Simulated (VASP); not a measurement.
OSZICAR of a VASP run on In (bct):

File OSZICAR:
```
       N       E                     dE             d eps       ncg     rms          rms(c)
DAV:   1     0.686260591579E+02    0.68626E+02   -0.62470E+03 14942   0.153E+03
DAV:   2     0.114274331954E+00   -0.68512E+02   -0.67597E+02 15136   0.278E+02
DAV:   3    -0.252391268587E+01   -0.26382E+01   -0.26280E+01 17272   0.637E+01
DAV:   4    -0.258296753743E+01   -0.59055E-01   -0.59039E-01 18872   0.976E+00
DAV:   5    -0.258547044201E+01   -0.25029E-02   -0.25028E-02 18084   0.164E+00    0.208E+00
DAV:   6    -0.256491729999E+01    0.20553E-01   -0.40893E-02 17194   0.440E+00    0.104E+00
DAV:   7    -0.256106587309E+01    0.38514E-02   -0.13281E-02 17338   0.232E+00    0.239E-01
DAV:   8    -0.256085431909E+01    0.21155E-03   -0.78439E-04 17946   0.558E-01    0.298E-02
DAV:   9    -0.256086049495E+01   -0.61759E-05   -0.15942E-05 19920   0.601E-02    0.129E-02
DAV:  10    -0.256086136459E+01   -0.86964E-06   -0.12822E-06 16002   0.132E-02    0.229E-03
DAV:  11    -0.256086132956E+01    0.35026E-07   -0.63357E-08 10302   0.292E-03
   1 F= -.25608613E+01 E0= -.25609287E+01  d E =0.201981E-03
```

**Question.** Which electronic solver shows in the log?

**Answer.** It is blocked Davidson (ALGO = Normal, or the opening steps of other solvers). The INCAR had ALGO = Normal.

**Question.** Can the final energy be trusted as converged?

**Answer.** The run converged. It stopped with EDIFF = 1E-7, NELM = 100 (PBE GGA, plane waves, VASP's PBE PAW potentials (set 64)).

The compound is In in the bct structure. This cell was strained or had an atom moved on purpose.
